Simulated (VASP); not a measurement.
These are LDA (Ceperley-Alder, Perdew-Zunger), VASP's LDA PAW potentials (set 64) (plane waves; VASP) values and carry that method's errors.

A VASP calculation is set up with these files.

### KPOINTS
```
k-points along high-symmetry lines
15
Line-mode
Reciprocal
  0.000000   0.000000   0.000000 ! GAMMA
  0.500000   0.000000   0.500000 ! X

  0.500000   0.000000   0.500000 ! X
  0.625000   0.250000   0.625000 ! U

  0.375000   0.375000   0.750000 ! K
  0.000000   0.000000   0.000000 ! GAMMA

  0.000000   0.000000   0.000000 ! GAMMA
  0.500000   0.500000   0.500000 ! L

  0.500000   0.500000   0.500000 ! L
  0.500000   0.250000   0.750000 ! W

  0.500000   0.250000   0.750000 ! W
  0.500000   0.000000   0.500000 ! X
```

File POSCAR:
```
Fe3Ge
5.5629720
  0.0000000000   0.4999999628   0.4999999628
  0.4999999628   0.0000000000   0.4999999628
  0.4999999628   0.4999999628   0.0000000000
Fe Ge
3 1
Direct
  0.5000000000   0.5000000000   0.5000000000
  0.2500000000   0.2500000000   0.2500000000
  0.7500000000   0.7500000000   0.7500000000
  0.0000000000   0.0000000000   0.0000000000
```

### INCAR
```
SYSTEM = Fe3Ge
PREC = Accurate
ENCUT = 400
EDIFF = 1E-7
NELM = 100
ALGO = Normal
LREAL = .FALSE.
LASPH = .TRUE.
ISMEAR = 0
SIGMA = 0.05
LMAXMIX = 4
ISPIN = 2
LORBIT = 11
LWAVE = .FALSE.
LCHARG = .FALSE.
ICHARG = 11
```

POTCAR, in this order: Fe Ge_d (LDA.64 set). Program: vasp_std. Read from the step before: CHGCAR. The INCAR's line for the spin-polarised start is left out here.

What VASP printed:

OSZICAR:
```
       N       E                     dE             d eps       ncg     rms          rms(c)
DAV:   1     0.265476415697E+03    0.26548E+03   -0.14510E+04  9427   0.288E+03
DAV:   2     0.125138837396E+01   -0.26423E+03   -0.25574E+03  9001   0.519E+02
DAV:   3    -0.319552129187E+02   -0.33207E+02   -0.31708E+02  9189   0.168E+02
DAV:   4    -0.331550095331E+02   -0.11998E+01   -0.11880E+01 10319   0.377E+01
DAV:   5    -0.331805848060E+02   -0.25575E-01   -0.25544E-01 10285   0.517E+00
DAV:   6    -0.331814838561E+02   -0.89905E-03   -0.89898E-03 10917   0.865E-01
DAV:   7    -0.331815223426E+02   -0.38486E-04   -0.38485E-04 11381   0.151E-01
DAV:   8    -0.331815228851E+02   -0.54258E-06   -0.54362E-06 10566   0.179E-02
DAV:   9    -0.331815229028E+02   -0.17714E-07   -0.16962E-07  7343   0.300E-03
   1 F= -.33181523E+02 E0= -.33179558E+02  d E =-.392897E-02  mag=     4.4649
```

**OUTCAR**
```



 magnetization (x)

# of ion       s       p       d       tot
------------------------------------------
    1       -0.002  -0.007   2.340   2.331
    2       -0.008  -0.008   1.405   1.389
    3       -0.008  -0.008   1.405   1.389
    4        0.010  -0.028   0.004  -0.014
--------------------------------------------------
tot         -0.007  -0.052   5.153   5.094
```
(Selected blocks of OUTCAR.)

File OUTCAR:
```
 val. band max:        8.2612501260   @ k =   0.5000   0.0714   0.5714

 cond. band min:       8.2792187973   @ k =   0.5804   0.1607   0.5804



 spin component 1

 k-point     1 :       0.0000    0.0000    0.0000
  band No.  band energies     occupation
      1     -16.3412      1.00000
      2     -16.3412      1.00000
      3     -16.3412      1.00000
      4     -16.3116      1.00000
      5     -16.3116      1.00000
      6      -4.2606      1.00000
      7       3.7584      1.00000
      8       3.7584      1.00000
      9       3.7584      1.00000
     10       3.7596      1.00000
     11       3.7596      1.00000
     12       4.9845      1.00000
     13       4.9845      1.00000
     14       4.9845      1.00000
     15       7.2178      1.00000
     16       7.2178      1.00000
     17       7.8372      1.00000
     18       7.8372      1.00000
     19       7.8372      1.00000
     20       8.2001      0.98443
     21       8.2001      0.98443
     22      11.2099      0.00000
     23      12.7444      0.00000
     24      12.7444      0.00000
     25      12.7444      0.00000

 k-point     2 :       0.0357    0.0000    0.0357
  band No.  band energies     occupation
      1     -16.3414      1.00000
      2     -16.3413      1.00000
      3     -16.3413      1.00000
      4     -16.3117      1.00000
      5     -16.3116      1.00000
      6      -4.2371      1.00000
      7       3.5549      1.00000
      8       3.7690      1.00000
      9       3.7690      1.00000
     10       3.7705      1.00000
     11       3.9343      1.00000
     12       4.9712      1.00000
     13       4.9868      1.00000
     14       4.9868      1.00000
     15       7.2077      1.00000
     16       7.2213      1.00000
     17       7.8103      1.00000
     18       7.8103      1.00000
     19       7.8109      1.00000
     20       8.1994      0.98519
     21       8.2028      0.98118
     22      11.1878      0.00000
...
```

The density is held fixed in this step, so its total energy and stress have no physical meaning. The magnetic moments printed are summed over the k-points of the band path only, so they aren't the crystal's moments. The crystal is a metal here: the printed band edges are levels on either side of the Fermi level on this path, not the edges of a gap. The run has a spin-polarised start.

The structure comes from a computed database's Fe3Ge entry (Fm-3m); how it stands against other phases isn't given here. It was relaxed first, which changed the volume by -9 %.
